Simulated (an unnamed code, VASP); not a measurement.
# CuF: VASP beside the unnamed code

Wanted: the spread between two codes on one cell, functional and k mesh. The cell is generated by rule, not measured, and may not be a known phase. The cell is taken from a series of runs on this material, whose earlier steps may have relaxed, scaled, displaced or heated it; both programs get it as it stands.

Method: plane waves, with VASP 6.6.1 beside it; r2SCAN, in the unnamed code.

The structure was built from a prototype and need not be the compound's stable phase.

### Step 1. Set-up

The structure is monoclinic, space group P2_1/m (No. 11). Conventional cell: a = 2.738 Å, b = 5.477 Å, c = 2.738 Å, α = 90.00°, β = 90.00°, γ = 90.00°. Cu has 6 F at 2.14 to 2.48 Å nearest. Nearest to F lie 6 Cu at 2.14 to 2.48 Å. Farther neighbours and most contacts between anions are not listed.

Coordinates:

```cif
data_structure
_symmetry_space_group_name_H-M 'P 1'
_symmetry_Int_Tables_number 1
_cell_length_a 2.7385
_cell_length_b 2.7385
_cell_length_c 5.4769
_cell_angle_alpha 90.000
_cell_angle_beta 90.000
_cell_angle_gamma 90.000
_cell_volume 41.07
loop_
_atom_site_label
_atom_site_type_symbol
_atom_site_fract_x
_atom_site_fract_y
_atom_site_fract_z
_atom_site_occupancy
Cu1 Cu 0.00000 0.00000 0.00000 1
Cu2 Cu 0.00000 0.00000 0.50000 1
F3 F 0.45239 0.39329 0.25000 1
F4 F 0.54761 0.60671 0.75000 1
```

### Step 2. VASP: single point, r2SCAN, pair 1

With cell and atoms fixed, the geometry can't cause a difference; cores, projectors, grids and the points listed under the comparison can.

Lines of VASP's logs that name or quote its potential files are left out.

INCAR

```
SYSTEM = CuF
PREC = Accurate
ENCUT = 660
EDIFF = 1E-06
NELM = 120
ISMEAR = 1
SIGMA = 0.15
LREAL = .FALSE.
ALGO = Normal
METAGGA = R2SCAN
LASPH = .TRUE.
NBANDS = 24
LORBIT = 11
LWAVE = .FALSE.
LCHARG = .FALSE.
ISIF = 2
GGA_COMPAT = .FALSE.
LMIXTAU = .TRUE.
KPAR = 2
```

POSCAR

```
CuF
1.0
    2.7384665451      0.0000000000      0.0000000000
    0.0000000000      2.7384665451      0.0000000000
    0.0000000000      0.0000000000      5.4769330902
Cu F
2 2
Direct
    0.0000000000      0.0000000000      0.0000000000
    0.0000000000      0.0000000000      0.5000000000
    0.4523889497      0.3932855234      0.2500000000
    0.5476110503      0.6067144766      0.7500000000
```

KPOINTS

```
Automatic mesh
0
Gamma
14 14 8
0 0 0
```

PAW data sets: Cu and F (PBE family, release 64).

Launch:

```sh
mpirun -np 2 vasp_std
```

Numbers of over 12 decimals in the logs are rounded to 6 here.

What it wrote:

```text
[banner, memory and clock lines left out]
running    2 mpi-ranks, on    1 nodes
 distrk:  each k-point on    1 cores,    2 groups
 distr:  one band on    1 cores,    1 groups

 POSCAR found type information on POSCAR CuF
 POSCAR found :  2 types and       4 ions
|                                                                             |
|               ----> ADVICE to this user running VASP <----                  |
|                                                                             |
|     You enforced a specific xc type in the INCAR file but a different       |
|     [... a line on the potential file left out ...]
|     I HOPE YOU KNOW WHAT YOU ARE DOING!                                     |
|                                                                             |

 LDA part: xc-table for (None), standard interpolation
 POSCAR, INCAR and KPOINTS ok, starting setup
 FFT: planning ... GRIDC
 FFT: planning ... GRID_SOFT
 FFT: planning ... GRID
 WAVECAR not read
 entering main loop
       N       E                     dE             d eps       ncg     rms          rms(c)
DAV:   1     0.354135192571E+03    0.35414E+03   -0.21571E+04 25656   0.293E+03
DAV:   2     0.497167364168E+01   -0.34916E+03   -0.32969E+03 24736   0.498E+02
DAV:   3    -0.399995486213E+02   -0.44971E+02   -0.43440E+02 30704   0.197E+02
DAV:   4    -0.411823952217E+02   -0.11828E+01   -0.11805E+01 28440   0.335E+01
DAV:   5    -0.411975270946E+02   -0.15132E-01   -0.15131E-01 31448   0.336E+00    0.875E+00
DAV:   6    -0.350415617965E+02    0.61560E+01   -0.17559E+01 31784   0.886E+01    0.785E+00
DAV:   7    -0.306364574826E+02    0.44051E+01   -0.34539E+00 32008   0.478E+01    0.286E+00
DAV:   8    -0.314133737536E+02   -0.77692E+00   -0.97054E-01 32408   0.197E+01    0.728E-01
DAV:   9    -0.313289366141E+02    0.84437E-01   -0.33461E-01 26776   0.792E+00    0.106E+00
DAV:  10    -0.316193524136E+02   -0.29042E+00   -0.38037E-01 32232   0.981E+00    0.589E-01
DAV:  11    -0.316216272897E+02   -0.22749E-02   -0.80740E-03 32376   0.103E+00    0.518E-01
DAV:  12    -0.316268041624E+02   -0.51769E-02   -0.13553E-02 32184   0.146E+00    0.258E-01
DAV:  13    -0.316272094537E+02   -0.40529E-03   -0.44889E-03 36280   0.116E+00    0.128E-01
DAV:  14    -0.316272263244E+02   -0.16871E-04   -0.22074E-04 29032   0.183E-01    0.973E-02
DAV:  15    -0.316270937320E+02    0.13259E-03   -0.77407E-04 32376   0.403E-01    0.141E-02
DAV:  16    -0.316271431583E+02   -0.49426E-04   -0.38910E-05 30192   0.734E-02    0.167E-02
DAV:  17    -0.316271392926E+02    0.38658E-05   -0.45406E-06 25264   0.441E-02    0.881E-03
DAV:  18    -0.316271378334E+02    0.14592E-05   -0.76342E-06 31880   0.448E-02    0.293E-03
DAV:  19    -0.316271385122E+02   -0.67879E-06   -0.14532E-06 16368   0.165E-02
   1 F= -.31627139E+02 E0= -.31632335E+02  d E =0.155896E-01
```

Hardware: 2 MPI ranks of Intel Xeon 6975P-C (Granite Rapids), shared host.

OUTCAR, selected parts (step 2):

```text
ion  position               nearest neighbor table
   1  0.000  0.000  0.000-   3 2.14   4 2.14   4 2.30   3 2.30   2 2.74   2 2.74
   2  0.000  0.000  0.500-   3 2.14   4 2.14   4 2.30   3 2.30   1 2.74   1 2.74
   3  0.452  0.393  0.250-   1 2.14   2 2.14   1 2.30   2 2.30
   4  0.548  0.607  0.750-   1 2.14   2 2.14   1 2.30   2 2.30

  LATTYP: Found a simple tetragonal cell.
 ALAT       =     2.7384665451
 C/A-ratio  =     2.0000000000

 Subroutine GETGRP returns: Found  4 space group operations
 (whereof  2 operations were pure point group operations)

The static configuration has the point symmetry S_2 .
 The point group associated with its full space group is C_2h.

 Found    500 irreducible k-points:

   k-points           NKPTS =    500   k-points in BZ     NKDIM =    500   number of bands    NBANDS=     24

   dimension x,y,z NGX =    24 NGY =   24 NGZ =   48
   dimension x,y,z NGXF=    48 NGYF=   48 NGZF=   96

   ENCUT  =  660.0 eV  48.51 Ry    6.96 a.u.   5.74  5.74 11.47*2*pi/ulx,y,z

   NELECT =      36.0000    total number of electrons

 k-points in reciprocal lattice and weights: Automatic mesh
   0.00000000  0.00000000  0.00000000       0.001
   0.07142857  0.00000000  0.00000000       0.001
   0.00000000  0.07142857  0.00000000       0.001
   0.14285714  0.00000000  0.00000000       0.001
   0.00000000  0.14285714  0.00000000       0.001
   0.21428571  0.00000000  0.00000000       0.001
   0.00000000  0.21428571  0.00000000       0.001
   0.28571429  0.00000000  0.00000000       0.001
   0.00000000  0.28571429  0.00000000       0.001
[...]
-0.42857143  0.50000000  0.50000000       0.001
   0.50000000  0.50000000  0.50000000       0.001

 average (electrostatic) potential at core
       1 -69.8928       2 -69.8928       3 -79.7034       4 -79.7034

 E-fermi :   5.0642

 k-point     1 :       0.0000    0.0000    0.0000
  band No.  band energies     occupation
    ...
     14       4.4465      2.00000
     15       4.5283      2.00001
     16       4.5651      2.00003
     17       4.6454      2.00057
     18       4.6762      2.00156
     19       5.1651      0.10046
     20       9.6097      0.00000
     21      10.3577      0.00000
     22      20.2794      0.00000
     23      20.9946      0.00000
    ...

 k-point     2 :       0.0714    0.0000    0.0000
  band No.  band energies     occupation
    ...
     14       4.4079      2.00000
     15       4.5192      2.00000
     16       4.5619      2.00002
     17       4.6479      2.00062
     18       4.6802      2.00176
     19       5.1560      0.14972
     20       9.8317      0.00000
     21      10.3374      0.00000
     22      19.7435      0.00000
     23      20.8430      0.00000
    ...

 k-point     3 :       0.0000    0.0714    0.0000
  band No.  band energies     occupation
    ...
     14       4.4371      2.00000
     15       4.5281      2.00001
     16       4.5432      2.00001
     17       4.6009      2.00011
     18       4.6800      2.00175
     19       5.1601      0.12629
     20       9.8312      0.00000
     21      10.3477      0.00000
     22      19.5502      0.00000
     23      21.0144      0.00000
    ...

  Total        0.8970218      0.7774641      0.7558181     -0.7024102      0.0000000      0.0000000
  in kB       34.9913967     30.3276389     29.4832637    -27.3999076      0.0000000      0.0000000
  external PRESSURE =      31.6007665 kB  Pullay stress =       0.0000000 kB

  energy-cutoff  :      660.00
  volume of cell :       41.07
      direct lattice vectors                 reciprocal lattice vectors
     2.738466545  0.000000000  0.000000000     0.365167872  0.000000000  0.000000000
     0.000000000  2.738466545  0.000000000     0.000000000  0.365167872  0.000000000
     0.000000000  0.000000000  5.476933090     0.000000000  0.000000000  0.182583936

 POSITION                                       TOTAL-FORCE (eV/Angst)
 -----------------------------------------------------------------------------------
      0.00000      0.00000      0.00000         0.000000      0.000000      0.000000
      0.00000      0.00000      2.73847         0.000000      0.000000      0.000000
      1.23885      1.07700      1.36923        -0.300803     -0.244691     -0.000000
      1.49961      1.66147      4.10770         0.300803      0.244691      0.000000
 -----------------------------------------------------------------------------------
    total drift:                                0.000000      0.000000      0.000000

  FREE ENERGIE OF THE ION-ELECTRON SYSTEM (eV)
  ---------------------------------------------------
  free  energy   TOTEN  =       -31.6271385122 eV

  energy  without entropy=      -31.6427280677  energy(sigma->0) =      -31.63233503

 total charge
# of ion       s       p       d       tot
------------------------------------------
    1        0.219   0.169   9.449   9.836
    2        0.219   0.169   9.449   9.836
    3        1.748   4.327   0.000   6.075
    4        1.748   4.327   0.000   6.075
--------------------------------------------------
tot          3.933   8.991  18.898  31.822

[... 3 further parts left out ...]
```

The gap is under twice the smearing width, so the edge states are partly filled and the run can't tell a small gap from a semimetal. Methfessel-Paxton smearing is not meant for a cell with a gap.

### Step 3. The unnamed code: single point, r2SCAN, pair 1

The unnamed code runs on its default PAW (the set named soft_2) files.

The same cell, functional, mesh and smearing now go to the unnamed code, which takes its cutoff from its data sets.

input.yaml

```yaml
crystal:
  lattice:
    - [2.7384665451, 0.0, 0.0]
    - [0.0, 2.7384665451, 0.0]
    - [0.0, 0.0, 5.4769330902]
  atoms:
    - { symbol: Cu, position: [0.0, 0.0, 0.0] }
    - { symbol: Cu, position: [0.0, 0.0, 0.5] }
    - { symbol: F, position: [0.4523889497, 0.3932855234, 0.25] }
    - { symbol: F, position: [0.5476110503, 0.6067144766, 0.75] }
kpoints:
  mp_grid: { grid: [14, 14, 8] }
hamiltonian:
  xc: r2scan
scf:
  occupations: { method: methfessel_paxton, width: 0.15 }
output:
  forces: true
  stress: true
  eigenvalues: true
```

Launch:

```sh
dft run input.yaml --threads 4 --pin off --max-ram 7168MiB --backend cpu --events-out ev --progress --plain --runs-dir out
```

What it wrote:

```text
Engine: dft, aarch64-unknown-linux-gnu
Pseudopotentials: kind: paw
Pseudopotential: Cu, paw, valence charge 19, recommended cutoff 500 eV (meta_gga), Cu.paw
Pseudopotential: F, paw, valence charge 7, recommended cutoff 500 eV (meta_gga), F.paw
Functional definition: r2SCAN
  parameter k0 = 0.174
  parameter k1 = 0.065
  parameter a1 = 4.9479
  exchange = r2scan_x(k0 = k0, k1 = k1, a1 = a1)
  correlation = r2scan_c
Crystal: 4 atoms, lattice volume = 41.073 Å³
Basis set: ecut = 500 eV, 983 PW (Γ), exchange–correlation on 80×80×160 points (64 copies of the dense FFT grid, shifted against one another)
Bands: 32, of which v1, the nominal top of the filled ones, is band 26 counted from 1 (25 counted from 0)
Symmetry: 4 space group operations
Space group: P21/m (ITA 11), of the structure as read, at distance tolerance 3.5e-5 Å
k-points: 500 of 1568
Non-local potential: Cu, projectors of the file, l = 0: 3, l = 1: 2, l = 2: 3, l = 3: 1
Non-local potential: F, projectors of the file, l = 0: 2, l = 1: 2, l = 2: 1
PAW form: soft (Blöchl's): semilocal exchange-correlation on the pseudo side does not see the compensation charge
PAW frozen core: Cu, regenerated for the run's functional (the file was generated under x = pbe(κ = 0.804, μ = 0.219515), c = pbe(β = 0.066725))
PAW frozen core: F, regenerated for the run's functional (the file was generated under x = pbe(κ = 0.804, μ = 0.219515), c = pbe(β = 0.066725))
PAW one-centre angular grid: Cu, 590 points (default); XC on 160 Gauss nodes
PAW one-centre angular grid: F, 302 points (default); XC on 160 Gauss nodes
Initial density: superposition of atomic densities (neutral atoms: chi_scale 0, normalization atom), corrected by the library's trained network
Initial wavefunctions: pseudopotential atomic-orbital guess
Functional: x = r2scan, c = r2scan; τ floored in thin density (d = 2e-4 eV/Å³)
SCF iter   1: F=—  HF=-14879.950394 eV  |F-HF|=—  |Δ(HF+E_count)|=         —  Δρ=4.18e-2  dr2=3.98e-1  dr2_τ=4.10e-2  ethr=1.77e-3  ⟨swp⟩=4.6  Hψ=54208  notcnv=0  defer=5
preconditioner: auto → Kerker (q_TF=auto, 2.838 Å⁻¹)  [metal: Δε(μ)=0.007 eV  Ē_g=13.991 eV  σ=0.150 eV  W_gap=0.04  n_scr=16 (ndim 8)  ℏωp=34.8 eV  f_vac=0.000  D(μ)=1.39/eV (n_scr^D=8)]
SCF iter   2: F=—  HF=-14879.927478 eV  |F-HF|=—  |Δ(HF+E_count)|=   2.29e-2  S|Δr|=    0.00e0  Δρ=1.13e-2  dr2=2.41e-2  dr2_τ=6.03e-3  ethr=7.66e-4  ⟨swp⟩=2.0  Hψ=27310  notcnv=0  defer=690
SCF iter   3: F=—  HF=-14879.906533 eV  |F-HF|=—  |Δ(HF+E_count)|=   2.09e-2  S|Δr|=    0.00e0  Δρ=1.19e-2  dr2=3.74e-2  dr2_τ=6.68e-4  ethr=4.64e-5  ⟨swp⟩=2.0  Hψ=30554  notcnv=0  defer=690
SCF iter   4: F=—  HF=-14879.899303 eV  |F-HF|=—  |Δ(HF+E_count)|=   7.23e-3  S|Δr|=    0.00e0  Δρ=4.00e-3  dr2=4.87e-3  dr2_τ=2.20e-4  ethr=4.64e-5  ⟨swp⟩=1.0  Hψ=20003  notcnv=0  defer=687
SCF iter   5: F=—  HF=-14879.898694 eV  |F-HF|=—  |Δ(HF+E_count)|=   6.08e-4  S|Δr|=    0.00e0  Δρ=1.04e-3  dr2=2.03e-4  dr2_τ=3.60e-5  ethr=9.37e-6  ⟨swp⟩=2.2  Hψ=21330  notcnv=0  defer=687
SCF iter   6: F=—  HF=-14879.898860 eV  |F-HF|=—  |Δ(HF+E_count)|=   1.66e-4  S|Δr|=    0.00e0  Δρ=3.83e-4  dr2=4.77e-5  dr2_τ=2.03e-6  ethr=3.90e-7  ⟨swp⟩=2.0  Hψ=20590  notcnv=0  defer=687
SCF iter   7: F=—  HF=-14879.898849 eV  |F-HF|=—  |Δ(HF+E_count)|=   1.15e-5  S|Δr|=    0.00e0  Δρ=7.45e-5  dr2=1.05e-6  dr2_τ=1.68e-7  ethr=9.17e-8  ⟨swp⟩=2.7  Hψ=25024  notcnv=0  defer=687
SCF iter   8: F=-14879.898849 eV  HF=-14879.898849 eV  |F-HF|=1.64e-8  |Δ(HF+E_count)|=   1.87e-7  S|Δr|=    0.00e0  Δρ=1.20e-5  dr2=4.29e-8  dr2_τ=4.16e-9  ethr=1.92e-10  ⟨swp⟩=7.0  Hψ=68575  notcnv=0
SCF 1 converged in 8 iterations: F = -14879.898849 eV  dr2 = 4.29e-8
  greatest PAW one-centre occupation: 1.001 electrons in one spin orbital (limit 2), on the Cu atom at site 1 (counted from 0), in its partial waves of l = 1
SCF converged after 8 iterations
Stability not checked: this state was not tested for a lower state beside it, because cold or Methfessel-Paxton smearing, or corrected tetrahedra, fill the levels in a way that the test cannot read (fill_not_monotonic; see scf.lower_state_search)
Free energy (F): -14879.898849 eV
Harris-Foulkes:  -14879.898849 eV  (|F-HF|=1.64e-8)
Internal energy: -14879.914306 eV  (E = F + TS)
E sigma→0 (E₀):  -14879.902713 eV
Entropy (-TS):   0.015457 eV (3.864 meV/atom)
Fermi energy:    11.508943 eV
Step filling:    the computed levels leave a gap of 0.0582 eV = 0.4 smearing widths at the electron count; against every level under it full and every level over it empty, smearing changes F+E_penalty+E_count by +5.611 meV and its σ→0 estimate by +1.747 meV
--- Per-component energies (eV) ---
  E_band       = -900.027025
  E_kinetic    = 1017.926640
  E_local      = -9849.632998  (includes V_loc(G=0)·N_el)
  E_nonlocal   = 986.498291
  E_hartree    = 4291.257789
  E_xc         = -319.441141
  E_vxc        = -469.591390  (∫ρ·V_xc dr)
  E_paw        = -3804.768072  (= ΣΔE_a)
  E_vpaw       = -1200.355320  (= ΣTr[D̂ρ^β])
  E_aug_tail   = 0.002372  (compensation charges beyond the density's cutoff)
  E_vtau       = 32.615896  (kinetic-family band-sum trace: ∫τ·v_τ [+ j·A + Jᵃ·Aᵃ] dr)
  E_ewald      = -7201.092187
  E_core_change = -0.664999  (= ΣΔE_core)
  E_smearing   = 0.015457  (= −TS)
  E_closure    = 0.000000  (closes the sum)
  Σ components = -14879.898849   (vs F -14879.898849, Δ=0.00e0)
--- Forces (eV/Å), atoms counted from 1 ---
  atom   1  Cu     0.00000000     0.00000000     0.00000000
  atom   2  Cu     0.00000000     0.00000000     0.00000000
  atom   3  F     -0.32181667    -0.27086232     0.00000000
  atom   4  F      0.32181667     0.27086232     0.00000000
  max |Σ_I F_I| component: 5.55e-17 eV/Å
--- Stress (GPa, compression-positive) ---
        3.488146      -2.870537       0.000000
       -2.870534       3.157566       0.000000
        0.000000       0.000000       2.843787
  P = ⅓ Tr σ = 3.1632 GPa (31.632 kbar)
--- Band table (eV; the first three rows and the last of 500) ---
  k-point 0: bands = [... 22 lower, 10.9711, 11.0082, 11.0909, 11.1190, 11.6135, 16.0833, 16.8185, 26.7526, ... 2 higher]
  k-point 1: bands = [... 22 lower, 10.9692, 11.0075, 11.0816, 11.0989, 11.6265, 15.2650, 17.7366, 26.2837, ... 2 higher]
  k-point 2: bands = [... 22 lower, 10.9485, 10.9718, 11.0479, 11.1233, 11.7071, 14.2696, 19.0258, 24.7935, ... 2 higher]
  k-point 499: bands = [... 22 lower, 11.3265, 11.3265, 11.3500, 11.3500, 17.2034, 17.2034, 19.8901, 19.8901, ... 2 higher]
```

It took 17 s on 4 threads of Arm Neoverse V1, shared host.

Reading the cycles: dr2 is the Hartree energy of the density residual (eV), the measure of convergence; HF is the Harris–Foulkes estimate of the energy, which meets the free energy F at convergence.

The run ends at a pressure of 3.16 GPa, with forces up to 0.42 eV/Å.

### Step 4. Comparison

Known differences besides the potentials themselves: VASP keeps PBE cores, the unnamed code makes them for the functional; the data sets hold 52 valence electrons in the unnamed code (on its default PAW (the set named soft_2) files) and 36 in VASP; the cutoff is 500 eV in the unnamed code and 660 eV in VASP. Total energies have different zeros and are not compared.

Compared:

```csv
quantity,unnamed code,VASP,difference
pressure (GPa),3.16,3.16,0.00
```

Forces (eV/Å; atoms numbered as in POSCAR):

```csv
atom,"unnamed code x, y, z","VASP x, y, z"
Cu1,"0.000, 0.000, 0.000","0.000, 0.000, 0.000"
Cu2,"0.000, 0.000, 0.000","0.000, 0.000, 0.000"
F3,"-0.322, -0.271, 0.000","-0.301, -0.245, 0.000"
F4,"0.322, 0.271, 0.000","0.301, 0.245, 0.000"
```

The forces differ by 14 meV/Å r.m.s., which is 8.7 % of the r.m.s. force of 0.158 eV/Å (both taken over all components). Our record labels this cell a metal in the unnamed code alone; each run is judged by its own test, so with a small gap or wide smearing the label says little about the levels.

### Step 5. Other set-ups

Further runs change the set-up of one program: the unnamed code's method, potentials or start, or VASP's data sets, cutoff or form of LDA. The table gives the unnamed code less VASP for each quantity, since a change that brings one quantity closer may part another.

```csv
run,r.m.s. force difference (meV/Å),pressure (GPa)
as above,14,0.0031
VASP with the data sets Cu_sv_GW and F and a cutoff of 770 eV,1.4,2.0
```

(Part 1 of 2 ends here.)

[Lines on the potential files, build, host, timing and source positions are cut from VASP's logs without a mark.]

[Logs are printed without paths, hosts, clocks, repeated set-up lines and the standing remarks that a program may print on its own settings, such as how far it seeks lower states.]

[Hosts, paths, dates, database ids (printed as entryN), source tags and the programs' standing remarks are cut or masked in the printed files.]

[VASP runs that did not converge can be left out without a line of their own.]
